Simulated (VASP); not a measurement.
Method: LDA (Ceperley-Alder, Perdew-Zunger), VASP's LDA PAW potentials (set 64) (plane waves; VASP 6.6.1).

The input files of a VASP run:

**POSCAR**
```
Zn atom
12.0
  1.0000000000   0.0000000000   0.0000000000
  0.0000000000   1.0416666667   0.0000000000
  0.0000000000   0.0000000000   1.0833333333
Zn
1
Direct
  0.0000000000   0.0000000000   0.0000000000
```

**INCAR**
```
# general
SYSTEM   =  Zn atom
PREC     =  Normal
ENCUT    =  520
LREAL    =  .FALSE.
LASPH    =  .TRUE.
ISYM     =  0

# electronic loop
EDIFF    =  1E-6
NELM     =  200
ALGO     =  All
LMAXMIX  =  4

# smearing
ISMEAR   =  0
SIGMA    =  0.01

# spin
ISPIN    =  2
MAGMOM   =  0
NUPDOWN  =  0

# output
LWAVE    =  .FALSE.
LCHARG   =  .FALSE.
LORBIT   =  10
```

### KPOINTS
```
K-points
0
gamma
1 1 1
```

POTCAR, in this order: Zn (LDA.64 set). Program: vasp_gam. Read from the step before: WAVECAR.

What VASP printed:

### OSZICAR
```
       N       E                     dE             d eps       ncg     rms           ort
SDA:   1    -0.352251395338E-02   -0.35225E-02    0.00000E+00    10   0.115E-07   0.000E+00
CGA:   2    -0.352251545291E-02   -0.14995E-08   -0.15150E-08    10   0.257E-08   0.218E-10
   1 F= -.35225155E-02 E0= -.35225155E-02  d E =-.288515E-12  mag=     0.0000
```

### OUTCAR
```
------------------------ aborting loop because EDIFF is reached ----------------------------------------
  FORCE on cell =-STRESS in cart. coord.  units (eV):
  Direction    XX          YY          ZZ          XY          YZ          ZX
  --------------------------------------------------------------------------------------
  Total       -0.0051538      0.0035508     -0.0007857     -0.0000015      0.0000001      0.0000015
  in kB       -0.0042345      0.0029174     -0.0006456     -0.0000012      0.0000001      0.0000013
  external PRESSURE =      -0.0006542 kB  Pullay stress =       0.0000000 kB
  volume of cell :     1950.00
      direct lattice vectors                 reciprocal lattice vectors
    12.000000000  0.000000000  0.000000000     0.083333333  0.000000000  0.000000000
     0.000000000 12.500000000  0.000000000     0.000000000  0.080000000  0.000000000
     0.000000000  0.000000000 13.000000000     0.000000000  0.000000000  0.076923077
 POSITION                                       TOTAL-FORCE (eV/Angst)
 -----------------------------------------------------------------------------------
      0.00000      0.00000      0.00000         0.000020      0.000021      0.000008
 -----------------------------------------------------------------------------------
    total drift:                                0.000020      0.000021      0.000008
  FREE ENERGIE OF THE ION-ELECTRON SYSTEM (eV)
  ---------------------------------------------------
  free  energy   TOTEN  =        -0.0035225155 eV

  energy  without entropy=       -0.0035225155  energy(sigma->0) =       -0.00352252

 total charge

# of ion       s       p       d       tot
------------------------------------------
    1        0.890   0.000   9.739  10.629

 magnetization (x)

# of ion       s       p       d       tot
------------------------------------------
    1       -0.000  -0.000   0.000   0.000
```
(Selected blocks of OUTCAR.)

The atom is in its closed-shell ground state (3d¹⁰ 4s²), with no moment.

The cell is a free atom in a box.
